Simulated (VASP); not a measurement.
# CdS: band edges against strain on one scale

CdS, interface, 64 atoms in the cell. PBE, strained superlattice; PAW potentials Cd, S (PBE set).

Units of each material: 4; Strain of each half: 0.01.

## Input

INCAR.step1:
```
PREC = Accurate
ENCUT = 420
EDIFF = 1E-7
ISMEAR = 0
SIGMA = 0.05
ALGO = Normal
LREAL = F
LASPH = T
NELM = 100
LWAVE = F
LCHARG = F
IBRION = 2
NSW = 30
ISIF = 3
EDIFFG = -0.005
KPAR = 4
```

INCAR.step2:
```
PREC = Accurate
ENCUT = 350
EDIFF = 1E-6
ISMEAR = 0
SIGMA = 0.05
ALGO = Normal
LREAL = F
LASPH = T
NELM = 100
LWAVE = F
LCHARG = F
LVHAR = T
KPAR = 4
```

INCAR.step4, as INCAR.step2 but for:
```
+ NCORE = 2
```

KPOINTS.step1:
```
k-points
0
Gamma
  6 6 4
```

KPOINTS.step2:
```
k-points
0
Gamma
  4 6 4
```

KPOINTS.step4:
```
k-points
0
Gamma
  4 6 1
```

POSCAR.step1:
```
CdS
1.0
    4.1500000000      0.0000000000      0.0000000000
   -2.0750000000      3.5940054300      0.0000000000
    0.0000000000      0.0000000000      6.7370000000
Cd S
2 2
Direct
    0.6666666700      0.3333333300      0.5000000000
    0.3333333300      0.6666666700      0.0000000000
    0.6666666700      0.3333333300      0.8750000000
    0.3333333300      0.6666666700      0.3750000000
```

POSCAR.step2:
```
CdS
1.0
    6.8319757122      0.0000000000      0.0000000000
    0.0000000000      4.1931868515      0.0000000000
    0.0000000000      0.0000000000      7.1901845545
Cd S
4 4
Direct
    0.4994404350      0.5000000050      0.1666666650
    0.9994404350      0.0000000000      0.3333333350
    0.4994404350      0.0000000050      0.6666666650
    0.9994404350      0.4999999950      0.8333333350
    0.8755595650      0.5000000050      0.1666666650
    0.3755595650      0.0000000000      0.3333333350
    0.8755595650      0.0000000050      0.6666666650
    0.3755595650      0.4999999950      0.8333333350
```

POSCAR.step3:
```
CdS
1.0
    6.8319757122      0.0000000000      0.0000000000
    0.0000000000      4.1931868515      0.0000000000
    0.0000000000      0.0000000000      7.3354408082
Cd S
4 4
Direct
    0.4994404350      0.5000000050      0.1666666650
    0.9994404350      0.0000000000      0.3333333350
    0.4994404350      0.0000000050      0.6666666650
    0.9994404350      0.4999999950      0.8333333350
    0.8755595650      0.5000000050      0.1666666650
    0.3755595650      0.0000000000      0.3333333350
    0.8755595650      0.0000000050      0.6666666650
    0.3755595650      0.4999999950      0.8333333350
```

POSCAR.step4:
```
CdS
1.0
    6.8319757122      0.0000000000      0.0000000000
    0.0000000000      4.1931868515      0.0000000000
    0.0000000000      0.0000000000     58.1025014508
Cd S
32 32
Direct
    0.4994404350      0.5000000050      0.0206250000
    0.9994404350      0.0000000000      0.0412500000
    0.4994404350      0.0000000050      0.0825000000
    0.9994404350      0.4999999950      0.1031250000
    0.4994404350      0.5000000050      0.1443750000
    0.9994404350      0.0000000000      0.1650000000
    0.4994404350      0.0000000050      0.2062500000
    0.9994404350      0.4999999950      0.2268750000
    0.4994404350      0.5000000050      0.2681250000
    0.9994404350      0.0000000000      0.2887500000
    0.4994404350      0.0000000050      0.3300000000
    0.9994404350      0.4999999950      0.3506250000
    0.4994404350      0.5000000050      0.3918750000
    0.9994404350      0.0000000000      0.4125000000
    0.4994404350      0.0000000050      0.4537500000
    0.9994404350      0.4999999950      0.4743750000
    0.4994404350      0.5000000050      0.5160416660
    0.9994404350      0.0000000000      0.5370833340
    0.4994404350      0.0000000050      0.5791666660
    0.9994404350      0.4999999950      0.6002083340
    0.4994404350      0.5000000050      0.6422916660
    0.9994404350      0.0000000000      0.6633333340
    0.4994404350      0.0000000050      0.7054166660
    0.9994404350      0.4999999950      0.7264583340
    0.4994404350      0.5000000050      0.7685416660
    0.9994404350      0.0000000000      0.7895833340
    0.4994404350      0.0000000050      0.8316666660
    0.9994404350      0.4999999950      0.8527083340
    0.4994404350      0.5000000050      0.8947916660
    0.9994404350      0.0000000000      0.9158333340
    0.4994404350      0.0000000050      0.9579166660
    0.9994404350      0.4999999950      0.9789583340
    0.8755595650      0.5000000050      0.0206250000
    0.3755595650      0.0000000000      0.0412500000
    0.8755595650      0.0000000050      0.0825000000
    0.3755595650      0.4999999950      0.1031250000
    0.8755595650      0.5000000050      0.1443750000
    0.3755595650      0.0000000000      0.1650000000
    0.8755595650      0.0000000050      0.2062500000
    0.3755595650      0.4999999950      0.2268750000
    0.8755595650      0.5000000050      0.2681250000
    0.3755595650      0.0000000000      0.2887500000
    0.8755595650      0.0000000050      0.3300000000
    0.3755595650      0.4999999950      0.3506250000
    0.8755595650      0.5000000050      0.3918750000
    0.3755595650      0.0000000000      0.4125000000
    0.8755595650      0.0000000050      0.4537500000
    0.3755595650      0.4999999950      0.4743750000
    0.8755595650      0.5000000050      0.5160416660
    0.3755595650      0.0000000000      0.5370833340
    0.8755595650      0.0000000050      0.5791666660
    0.3755595650      0.4999999950      0.6002083340
    0.8755595650      0.5000000050      0.6422916660
    0.3755595650      0.0000000000      0.6633333340
    0.8755595650      0.0000000050      0.7054166660
    0.3755595650      0.4999999950      0.7264583340
    0.8755595650      0.5000000050      0.7685416660
    0.3755595650      0.0000000000      0.7895833340
    0.8755595650      0.0000000050      0.8316666660
    0.3755595650      0.4999999950      0.8527083340
    0.8755595650      0.5000000050      0.8947916660
    0.3755595650      0.0000000000      0.9158333340
    0.8755595650      0.0000000050      0.9579166660
    0.3755595650      0.4999999950      0.9789583340
```

Commands (each step's output is kept before the next begins):
```
cat potpaw_PBE.64/Cd/POTCAR potpaw_PBE.64/S/POTCAR > POTCAR
cp INCAR.step1 INCAR
cp KPOINTS.step1 KPOINTS
cp POSCAR.step1 POSCAR
mpirun -np 8 vasp_std > vasp.out
rm WAVECAR CHG
cp INCAR.step2 INCAR
cp KPOINTS.step2 KPOINTS
cp POSCAR.step2 POSCAR
mpirun -np 8 vasp_std > vasp.out
rm WAVECAR CHG
cp POSCAR.step3 POSCAR
mpirun -np 8 vasp_std > vasp.out
rm WAVECAR CHG
cp INCAR.step4 INCAR
cp KPOINTS.step4 KPOINTS
cp POSCAR.step4 POSCAR
mpirun -np 8 vasp_std > vasp.out
```

## Result

- Valence top per relative strain along the stack (eV): -0.31
- Conduction bottom per relative strain (eV): -2.07
- Valence top by core potentials (eV): -0.26

Limits: the edges are the highest filled and the lowest empty level on the mesh run, without spin-orbit coupling; the atoms keep their relative places in the strained layers; where strain splits an edge, another branch can lead in the pressed half than in the stretched one.

VASP 6.6.1 took 2392 s on 8 cores (Intel Xeon 6975P-C (Granite Rapids)), a shared host.
